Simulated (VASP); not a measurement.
These are LDA (Ceperley-Alder, Perdew-Zunger), VASP's LDA PAW potentials (set 64) (plane waves; VASP 6.6.1) values and carry that method's errors.

VASP input:

### INCAR
```
IBRION = 2   ! conjugate gradients
NSW = 40
LMAXMIX = 6
LWAVE = F
EDIFF = 1E-6
ISMEAR = 1   ! Methfessel-Paxton
LREAL = F   ! projection in real space or not
LCHARG = F
ENCUT = 500   ! plane-wave cut-off (eV)
SYSTEM = Ir
SIGMA = 0.1
EDIFFG = -0.02   ! ionic stop
ALGO = Normal   ! blocked Davidson
LASPH = T   ! aspherical one-centre terms
ISIF = 3   ! ions, shape and volume
NELM = 100   ! most electronic steps
PSTRESS = 100
PREC = Accurate
```

### POSCAR
```
Ir
1
    0.0000000000     1.9024099908     1.9024099908
    1.9024099908     0.0000000000     1.9024099908
    1.9024099908     1.9024099908     0.0000000000
Ir
1
Direct
  0.0000000000   0.0000000000   0.0000000000
```

**KPOINTS**
```
Automatic mesh
0
Gamma
16 16 16
0 0 0
```

POTCAR, in this order: Ir (LDA.64 set). Program: vasp_std.

Unless said otherwise, spin-orbit coupling is left out, though it shifts the bands of the heavy elements here.

### Question
Predict the energy per atom (σ→0), volume per atom, band gap (on the k-mesh).

### Answer

- energy per atom (σ→0): -10.306 eV/atom
- band gap (on the k-mesh): none (metal, semimetal or under 0.01 eV)
- volume per atom: 13.62 Å^3/atom

OSZICAR:
```
...
DAV:   1    -0.104358145669E+02   -0.23086E+00   -0.53632E+00  2512   0.403E+01    0.386E+00
DAV:   2    -0.103197980007E+02    0.11602E+00   -0.29392E-01  2584   0.777E+00    0.168E+00
DAV:   3    -0.103058944680E+02    0.13904E-01   -0.61314E-02  2888   0.328E+00    0.465E-01
DAV:   4    -0.103058020057E+02    0.92462E-04   -0.85608E-04  3072   0.329E-01    0.126E-01
DAV:   5    -0.103058383707E+02   -0.36365E-04   -0.79366E-05  3352   0.649E-02    0.196E-02
DAV:   6    -0.103058457482E+02   -0.73775E-05   -0.33636E-06  2976   0.122E-02    0.195E-03
DAV:   7    -0.103058457734E+02   -0.25189E-07   -0.46814E-08  1272   0.224E-03
   3 F= -.94560581E+01 E0= -.94559667E+01  d E =-.257198E-02
```

The compound is Ir in the fcc structure. This run relaxes it under an external pressure of 10 GPa. Symmetry was kept, so distortions that lower it aren't found.
